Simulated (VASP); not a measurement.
# Al13B3N16 (P1) in VASP: single point with PBEsol

Aim: the single point of Al13B3N16 with PBEsol.

All numbers are computed with VASP 6.6.1; they aren't measurements. Logs are shortened: lines on timing, memory, paths and dates and some standing lists are left out, and cuts for length are marked.

### 1 The cell of the first run

The typed cell holds 96 atoms: a = 9.040 Å, b = 10.456 Å, c = 9.667 Å, α = 90.00°, β = 90.00°, γ = 90.00°.

### 2 Single point, PBEsol

INCAR

```
SYSTEM = Al13B3N16
  PREC = Accurate
  ENCUT = 520
  EDIFF = 1E-6
  ISMEAR = -1
  SIGMA = 0.05
  LREAL = Auto
  LASPH = .True.
  NELM = 60
  ALGO = Normal
  ISIF = 2
  LWAVE = .False.
  LCHARG = .False.
  GGA = PS
  NBANDS = 246
  ISYM = 0
```

KPOINTS

```
Automatic mesh
0
Gamma
  1 1 1
  0.25 0.25 0.25
```

POSCAR

```
Al13B3N16
1.0
    9.0401013528      0.0000000000      0.0000000000
    0.0000000000     10.4563874009      0.0000000000
    0.0000000000      0.0000000000      9.6665445066
B Al N
9 39 48
Direct
    0.1715390000      0.0789730000      0.2557730000
    0.5045420000      0.0823830000      0.2461200000
    0.5051930000      0.0764700000      0.7470220000
    0.8296380000      0.0805610000      0.7492840000
    0.5004710000      0.5848760000      0.7547300000
    0.8297370000      0.5827810000      0.2545360000
    0.1679810000      0.4144640000      0.0047120000
    0.6645850000      0.1605330000      0.4939600000
    0.5009070000      0.9249330000      0.9979170000
    0.1705350000      0.0825490000      0.7457550000
    0.0032520000      0.3343000000      0.2423170000
    0.9967010000      0.3290300000      0.7543370000
    0.3322720000      0.3251740000      0.2422810000
    0.3363040000      0.3320790000      0.7546540000
    0.1667590000      0.5815800000      0.2443420000
    0.1688300000      0.5765800000      0.7534890000
    0.9963520000      0.8352670000      0.2495790000
    0.0010800000      0.8351540000      0.7495400000
    0.8278310000      0.0855750000      0.2502900000
    0.6607950000      0.3285720000      0.2524130000
    0.6641970000      0.3254730000      0.7420910000
    0.5036300000      0.5821260000      0.2490800000
    0.3398200000      0.8454160000      0.2434800000
    0.3431610000      0.8381330000      0.7545800000
    0.8248290000      0.5820410000      0.7480570000
    0.6672950000      0.8363460000      0.2426220000
    0.6581610000      0.8414520000      0.7549620000
    0.9934260000      0.1656460000      0.4959070000
    0.0048310000      0.1678900000      0.9983240000
    0.3448450000      0.1637280000      0.4895250000
    0.3360750000      0.1596200000      0.0022730000
    0.1673400000      0.4150550000      0.4985550000
    0.9961300000      0.6652110000      0.4919400000
    0.9981490000      0.6583930000      0.0055890000
    0.6610410000      0.1583890000      0.9890410000
    0.4994290000      0.4136780000      0.5053450000
    0.4961480000      0.4175840000      0.9923780000
    0.3388810000      0.6665170000      0.5043100000
    0.3370540000      0.6669710000      0.9930970000
    0.1689810000      0.9172170000      0.4930180000
    0.1722610000      0.9214270000      0.0052390000
    0.8305720000      0.4109850000      0.4923870000
    0.8321810000      0.4198270000      0.0039060000
    0.6642380000      0.6658540000      0.4982590000
    0.6633810000      0.6697570000      0.9991790000
    0.5053280000      0.9262250000      0.4967260000
    0.8274010000      0.9250450000      0.5057690000
    0.8319810000      0.9208560000      0.9918660000
    0.0164850000      0.1573560000      0.1957020000
    0.9805540000      0.1554480000      0.6932510000
    0.3361730000      0.1462460000      0.2013800000
    0.3592440000      0.1590940000      0.6907590000
    0.1696940000      0.4152580000      0.1698620000
    0.1660300000      0.4085690000      0.6893770000
    0.9808230000      0.6573220000      0.2012500000
    0.9974790000      0.6652900000      0.6878690000
    0.6465330000      0.1588370000      0.1849670000
    0.6622980000      0.1478210000      0.6835920000
    0.4983990000      0.4158210000      0.1860150000
    0.4995390000      0.4352610000      0.7008210000
    0.3365130000      0.6731890000      0.1868160000
    0.3514620000      0.6603380000      0.7033760000
    0.1655770000      0.9349310000      0.2005340000
    0.1716450000      0.9140400000      0.6872100000
    0.8287980000      0.4309850000      0.2003580000
    0.8318600000      0.4145660000      0.6865040000
    0.6834950000      0.6588780000      0.1951120000
    0.6465510000      0.6648360000      0.6963520000
    0.5042520000      0.9388530000      0.1747970000
    0.5002060000      0.9375230000      0.6898140000
    0.8340790000      0.9214160000      0.1844970000
    0.8313880000      0.9328630000      0.7025280000
    0.1673300000      0.0844590000      0.4227340000
    0.1681410000      0.0835600000      0.9357100000
    0.0018060000      0.3325270000      0.4350880000
    0.0158740000      0.3435170000      0.9517640000
    0.5202280000      0.0896140000      0.4187200000
    0.4986640000      0.0667240000      0.9213950000
    0.3336520000      0.3325040000      0.4365380000
    0.3147650000      0.3364860000      0.9502360000
    0.1697630000      0.5839260000      0.4393130000
    0.1676110000      0.5641650000      0.9499960000
    0.9942370000      0.8377460000      0.4430290000
    0.0061950000      0.8287000000      0.9450040000
    0.8110610000      0.0940420000      0.4435960000
    0.8352170000      0.0875310000      0.9167700000
    0.6622840000      0.3094200000      0.4512820000
    0.6664390000      0.3288890000      0.9374400000
    0.5009850000      0.5785560000      0.4390570000
    0.5019330000      0.5838680000      0.9206200000
    0.3406390000      0.8350930000      0.4383200000
    0.3530810000      0.8453770000      0.9512110000
    0.8283240000      0.5797390000      0.4215540000
    0.8292410000      0.5854140000      0.9378560000
    0.6673040000      0.8340450000      0.4388860000
    0.6455260000      0.8455930000      0.9510310000
```

Potentials or basis: VASP PAW PBE potentials, release 64 (B, Al, N).

Run with:

```console
$ cat potpaw_PBE.64/B/POTCAR potpaw_PBE.64/Al/POTCAR potpaw_PBE.64/N/POTCAR > POTCAR
$ mpirun -np 1 vasp_std > vasp.out
```

OUTCAR:

```text
SYSTEM = Al13B3N16
   PREC = Accurate
   ENCUT = 520
   EDIFF = 1E-6
   ISMEAR = -1
   LREAL = Auto
   LASPH = .True.
   NELM = 60
   ISIF = 2
   GGA = PS
   ISYM = 0

 ion  position               nearest neighbor table
   1  0.172  0.079  0.256-  63 1.60  73 1.62  49 1.72  51 1.73
   2  0.505  0.082  0.246-  57 1.62  69 1.65  77 1.68  51 1.72
   3  0.505  0.076  0.747-  70 1.56  52 1.67  78 1.69  58 1.72
   4  0.830  0.081  0.749-  72 1.61  86 1.62  50 1.66  58 1.79
   5  0.500  0.585  0.755-  90 1.60  62 1.64  60 1.65  68 1.66
   6  0.830  0.583  0.255-  93 1.61  67 1.65  55 1.65  65 1.67
   7  0.168  0.414  0.005-  53 1.60  80 1.64  76 1.64  82 1.65
   8  0.665  0.161  0.494-  85 1.57  87 1.61  77 1.67  58 1.84
   9  0.501  0.925  0.998-  96 1.61  92 1.64  78 1.66  69 1.72
  10  0.171  0.083  0.746-  74 1.84  64 1.85  50 1.95  52 1.96  40 2.99  24 3.00  29 3.00  31 3.01
                            18 3.01  14 3.01  12 3.02  41 3.02  28 3.03  30 3.06
  11  0.003  0.334  0.242-  53 1.86  75 1.86  49 1.91  65 1.92  43 2.92  29 2.93  13 2.98  15 2.98
                            42 2.99  32 3.01  28 3.02  19 3.05  20 3.10
  12  0.997  0.329  0.754-  54 1.85  66 1.86  50 1.91  76 1.92  29 2.90  43 2.99  21 3.01  10 3.02
                            16 3.02  28 3.03  32 3.05  42 3.07  25 3.07  14 3.07
  13  0.332  0.325  0.242-  59 1.86  79 1.88  53 1.88  51 1.91  31 2.89  30 2.93  20 2.97  11 2.98
                            37 2.99  32 3.04  15 3.07  36 3.10  22 3.10
[... 22 lines left out ...]
  25  0.825  0.582  0.748-  94 1.84  66 1.85  56 1.88  68 1.90  44 2.95  45 2.98  43 3.00  33 3.05
                            34 3.05  21 3.05  42 3.05  12 3.07  18 3.09  27 3.10  16 3.11
  26  0.667  0.836  0.243-  71 1.84  95 1.90  67 1.92  69 1.94  45 2.93  23 2.96  17 2.98  48 2.98
                            19 2.98  46 3.01  22 3.04  44 3.05  47 3.07
  27  0.658  0.841  0.755-  70 1.86  96 1.90  72 1.90  68 1.93  24 2.85  48 2.90  45 2.97  47 2.98
                            46 2.99  44 3.09  18 3.10  25 3.10
  28  0.993  0.166  0.496-  75 1.84  85 1.88  50 1.91  73 1.92  19 2.93  47 2.93  42 2.96  11 3.02
                            10 3.03  12 3.03  40 3.04  32 3.05  30 3.18
  29  0.005  0.168  0.998-  74 1.82  76 1.89  49 1.91  86 1.92  12 2.90  11 2.93  41 2.99  31 3.00
                            10 3.00  48 3.02  19 3.04  43 3.06  35 3.11
  30  0.345  0.164  0.490-  79 1.84  77 1.89  73 1.92  52 1.95  46 2.88  13 2.93  36 2.97  40 3.03
                            10 3.06  32 3.08  14 3.11  28 3.18
  31  0.336  0.160  0.002-  74 1.83  80 1.93  78 1.93  51 1.93  13 2.89  41 2.90  35 2.94  29 3.00
                            14 3.00  10 3.01  37 3.06
  32  0.167  0.415  0.499-  75 1.83  79 1.83  54 1.85  81 1.86  16 2.99  36 3.00  11 3.01  15 3.01
                            14 3.04  33 3.04  13 3.04  28 3.05  42 3.05  12 3.05  38 3.05  30 3.08
  33  0.996  0.665  0.492-  81 1.86  83 1.87  93 1.89  56 1.89  17 2.94  15 2.98  44 3.00  32 3.04
                            25 3.05  42 3.05  18 3.06  40 3.06  38 3.10  16 3.11  47 3.12
  34  0.998  0.658  0.006-  94 1.83  84 1.88  55 1.90  82 1.90  15 2.88  43 2.91  17 3.00  16 3.01
                            45 3.03  25 3.05  39 3.07  18 3.09  48 3.13  41 3.17
  35  0.661  0.158  0.989-  88 1.85  78 1.87  86 1.88  57 1.90  48 2.93  31 2.94  21 2.96  19 3.04
                            37 3.09  20 3.11  29 3.11  43 3.14
  36  0.499  0.414  0.505-  89 1.84  79 1.85  60 1.90  87 1.90  21 2.88  14 2.95  30 2.97  20 2.98
                            42 3.00  32 3.00  38 3.02  44 3.03  22 3.04  13 3.10
  37  0.496  0.418  0.992-  59 1.87  90 1.87  88 1.87  80 1.89  14 2.86  39 2.98  13 2.99  21 3.01
                            22 3.02  43 3.04  45 3.04  31 3.06  20 3.07  35 3.09
  38  0.339  0.667  0.504-  89 1.84  81 1.86  91 1.87  62 1.93  44 2.94  16 3.01  24 3.01  22 3.01
                            36 3.02  40 3.04  32 3.05  15 3.09  33 3.10  46 3.11  23 3.14
  39  0.337  0.667  0.993-  90 1.86  61 1.87  92 1.91  82 1.92  24 2.92  16 2.93  45 2.95  37 2.98
                            15 3.01  22 3.03  41 3.05  23 3.06  34 3.07
  40  0.169  0.917  0.493-  83 1.85  91 1.85  73 1.88  64 1.88  17 2.95  23 2.96  10 2.99  30 3.03
                            18 3.03  38 3.04  46 3.04  28 3.04  33 3.06  24 3.09  47 3.09
  41  0.172  0.921  0.005-  74 1.82  84 1.88  92 1.89  63 1.89  23 2.87  31 2.90  17 2.99  29 2.99
[... 61 lines left out ...]
  95  0.667  0.834  0.439-  46 1.84  47 1.85  44 1.85  26 1.90
  96  0.646  0.846  0.951-   9 1.61  27 1.90  48 1.90  45 1.90

IMPORTANT INFORMATION: All symmetrisations will be switched off!
NOSYMM: (Re-)initialisation of all symmetry stuff for point group C_1.

[... 266 lines left out ...]
   NFREE  =      0    steps in history (QN), initial steepest desc. (CG)
   ISIF   =      2    stress and relaxation
   ISYM   =      0    0-nonsym 1-usesym 2-fastsym
   POTIM  = 0.5000    time-step for ionic-motion
   TEBEG  =    0.0;   TEEND  =   0.0 temperature during run
   PSTRESS=    0.0 pullay stress
   NELECT =     384.0000    total number of electrons
   NUPDOWN=      -1.0000    fix difference up-down
   EMIN   =  10.00;   EMAX   =-10.00  energy-range for DOS
   EFERMI =   0.00;   METHOD = LEGACY
   ISMEAR =    -1;   SIGMA  =   0.05  broadening in eV -4-tet -1-fermi 0-gaus
   EFERMI_NEDOS =   21; number of points for ismear=-14 and -15
   IALGO  =     38    algorithm
   IMIX   =      4    mixing-type and parameters
     AMIX     =   0.40;   BMIX     =  1.00
     AMIX_MAG =   1.60;   BMIX_MAG =  1.00
  volume/ion in A,a.u.               =       9.52        64.23
  Fermi-wavevector in a.u.,A,eV,Ry     =   1.226243  2.317263 20.458694  1.503672
  Thomas-Fermi vector in A             =   2.361251
   LORBIT       =      0    0 simple, 1 ext, 2 COOP (PROOUT), +10 PAW based schemes
   GGA     = PS    functional components
   LHFCALC =     F    Hartree Fock is set to
   AEXX    =    0.0000 exact exchange contribution
   IVDW    =     0    specifies the selected vdW correction
   LEPSILON=     F    determine dielectric tensor
   LRPA    =     F    only Hartree local field effects (RPA)
 non-spin polarized calculation
  energy-cutoff  :      520.00
  volume of cell :      913.75
 maximum number of plane-waves:     24608
 NGX is ok and might be reduce to    70
   NGX = 33   NGY = 39   NGZ = 35

 number of electron     384.0000008 magnetization

 Free energy of the ion-electron system (eV)
  ---------------------------------------------------
  ext. energy  EPLUGINS =         0.00000000
  ---------------------------------------------------
  free energy    TOTEN  =      -761.28574484 eV

  energy without entropy =     -761.28574484  energy(sigma->0) =     -761.28574484

 E-fermi :   7.4844     XC(G=0): -11.3959

 val. band max:        6.2706815854   @ k =   0.2500  -0.2500  -0.2500
 cond. band min:      10.7353130591   @ k =   0.2500  -0.2500  -0.2500
 fundamental gap:      4.4646314737
 Fermi energy:         7.4844159937

 k-point     1 :       0.2500    0.2500    0.2500
  band No.  band energies     occupation
      1      -9.5483      2.00000
      2      -9.1624      2.00000
      3      -9.0863      2.00000
      4      -8.9552      2.00000
      5      -8.6776      2.00000
      6      -8.6412      2.00000
[... 817 lines left out ...]
    203      11.8440      0.00000
    204      11.9133      0.00000
 [bands above 204 left out]

------------------------ aborting loop because EDIFF is reached ----------------------------------------

  FORCE on cell =-STRESS in cart. coord.  units (eV):
  Direction    XX          YY          ZZ          XY          YZ          ZX
  --------------------------------------------------------------------------------------
  -------------------------------------------------------------------------------------
  Total        0.2952793      0.2960039      0.3631194     -0.1768867      0.6003874     -0.0608623
  in kB        0.5177466      0.5190173      0.6366986     -0.3101556      1.0527274     -0.1067167
  external PRESSURE =       0.5578209 kB  Pullay stress =       0.0000000 kB

 VOLUME and BASIS-vectors are now :
 -----------------------------------------------------------------------------
  energy-cutoff  :      520.00
  volume of cell :      913.75
      direct lattice vectors                 reciprocal lattice vectors
     9.040101353  0.000000000  0.000000000     0.110618229  0.000000000  0.000000000
     0.000000000 10.456387401  0.000000000     0.000000000  0.095635324  0.000000000
     0.000000000  0.000000000  9.666544507     0.000000000  0.000000000  0.103449583

 POSITION                                       TOTAL-FORCE (eV/Angst)
 -----------------------------------------------------------------------------------
      1.55073      0.82577      2.47244         0.009141      0.009636     -0.012625
      4.56111      0.86143      2.37913         0.002132      0.000826      0.006473
      4.56700      0.79960      7.22112         0.006257      0.014335      0.006524
      7.50001      0.84238      7.24299         0.003722      0.011316     -0.008167
      4.52431      6.11569      7.29563         0.011492     -0.001701     -0.007472
      7.50091      6.09378      2.46048         0.010481     -0.002062     -0.010740
[... 88 lines left out ...]
      6.03250      8.72110      4.24251        -0.000256     -0.002604      0.000913
      5.83562      8.84185      9.19318         0.019191     -0.015902     -0.006490
 -----------------------------------------------------------------------------------
    total drift:                               -0.018361      0.020262      0.000151

  FREE ENERGIE OF THE ION-ELECTRON SYSTEM (eV)
  ---------------------------------------------------
  free  energy   TOTEN  =      -761.2857448377 eV

  energy  without entropy=     -761.2857448376  energy(sigma->0) =     -761.28574484
```

Run time: 30 min. Hardware: 1 thread of AMD EPYC 7R43 (Zen 3), shared host; peak memory 1.1 GiB.

What came out:

```
Free energy            : -761.2857 eV
Pressure               : 0.1 GPa
Largest force          : 0.034 eV/Å
Band gap on the k mesh : 4.46 eV
```

Forces in eV/Å, atoms in the order of the input:
```
B    0.009  0.010 -0.013
B    0.002  0.001  0.006
B    0.006  0.014  0.007
B    0.004  0.011 -0.008
B    0.011 -0.002 -0.007
B    0.010 -0.002 -0.011
B   -0.010 -0.002 -0.010
B   -0.022 -0.002  0.012
B   -0.013  0.000  0.008
Al  -0.002  0.007  0.000
Al  -0.002  0.003  0.004
Al   0.001 -0.001 -0.004
Al  -0.003  0.000  0.005
Al   0.002 -0.006 -0.006
Al   0.003 -0.002  0.002
Al   0.001  0.001 -0.006
Al   0.008 -0.001 -0.002
Al   0.004  0.001  0.002
Al   0.004  0.007  0.003
Al   0.006 -0.001  0.004
Al  -0.002 -0.002 -0.001
Al  -0.002  0.001 -0.003
Al  -0.001 -0.003  0.003
Al   0.001 -0.004 -0.007
Al   0.003 -0.002 -0.003
Al   0.002  0.002  0.002
Al   0.002 -0.013 -0.003
Al   0.001 -0.005  0.002
Al  -0.009 -0.001  0.002
Al  -0.005 -0.007  0.004
Al   0.005  0.005  0.003
Al  -0.002  0.001 -0.002
Al   0.000 -0.003  0.001
Al   0.004  0.007 -0.001
Al  -0.003  0.001  0.001
Al   0.000 -0.004 -0.005
Al  -0.001 -0.002 -0.002
Al  -0.004  0.005 -0.003
Al  -0.003  0.003  0.000
Al  -0.002 -0.005  0.004
Al  -0.006 -0.001 -0.003
Al  -0.003  0.006  0.002
Al  -0.002  0.000 -0.007
Al   0.002  0.001  0.005
Al  -0.002  0.006  0.001
Al  -0.005 -0.003  0.006
Al   0.003 -0.003 -0.002
Al   0.006 -0.004 -0.002
N   -0.018  0.014  0.000
N    0.014  0.004 -0.004
N   -0.008  0.004 -0.010
N   -0.012  0.015 -0.005
N    0.001  0.000  0.017
N   -0.006  0.001  0.002
N    0.011  0.006 -0.003
N    0.001 -0.002  0.001
N    0.014  0.004 -0.008
N   -0.007  0.009  0.001
N   -0.004  0.006 -0.003
N    0.000 -0.019 -0.003
N    0.002  0.002  0.004
N   -0.019  0.016 -0.004
N   -0.005 -0.023 -0.006
N   -0.003 -0.005 -0.004
N   -0.003 -0.016  0.001
N   -0.004  0.004 -0.003
N   -0.020  0.014 -0.008
N    0.010  0.006 -0.006
N   -0.005 -0.017  0.004
N   -0.002 -0.018 -0.015
N   -0.002  0.003 -0.007
N   -0.004 -0.018 -0.006
N   -0.003  0.004  0.024
N    0.004 -0.002 -0.003
N    0.002  0.003 -0.002
N   -0.008 -0.004 -0.002
N    0.001  0.000  0.005
N    0.000  0.016  0.005
N    0.000  0.001 -0.003
N    0.019 -0.013 -0.004
N    0.001 -0.001  0.003
N    0.003  0.016 -0.001
N   -0.001  0.000  0.006
N   -0.001 -0.001  0.003
N    0.031 -0.014 -0.005
N    0.007  0.001  0.022
N   -0.001  0.022 -0.004
N   -0.001  0.001  0.002
N    0.002 -0.003  0.002
N    0.001  0.000  0.019
N    0.002 -0.001 -0.002
N   -0.008 -0.006  0.001
N    0.000 -0.002  0.025
N    0.004  0.000  0.001
N    0.000 -0.003  0.001
N    0.019 -0.016 -0.006
```

Levels at points of the mesh, in eV from the valence-band top:
| k point | band 188 | band 189 | band 190 | band 191 | band 192 | band 193 | band 194 | band 195 | band 196 | band 197 |
| --- | --- | --- | --- | --- | --- | --- | --- | --- | --- | --- |
| (0.25, 0.25, 0.25) | -0.26 | -0.23 | -0.19 | -0.06 | -0.02 | 4.50 | 4.80 | 4.93 | 5.01 | 5.17 |

Caveat: the k points lie up to 0.70 Å⁻¹ apart; the PAW data sets were made with another functional, which shifts forces and pressure a little; a shifted mesh leaves out Γ, where band edges can lie.
